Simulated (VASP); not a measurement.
All values below come from PBEsol GGA, VASP's PBE PAW potentials (set 64) (plane waves; VASP 6.6.1).

Gaps are without spin-orbit coupling.

The volume per atom comes out as 33.77 Å³/atom, the band gap (over mesh and band path) comes out as 5.21 eV and the smallest direct gap (over mesh and band path) comes out as 5.21 eV. The Hill bulk modulus is 18.7 GPa and the Hill shear modulus comes out as 11.0 GPa.

### Question
Which relaxed crystal gives these values?
(A) Zn3CdSe4, P-43m (215)
(B) CsCl, Pm-3m (221)
(C) AlP, F-43m (216)
(D) Al2O3, R-3c (167)

### Answer
B, CsCl, Pm-3m (221)
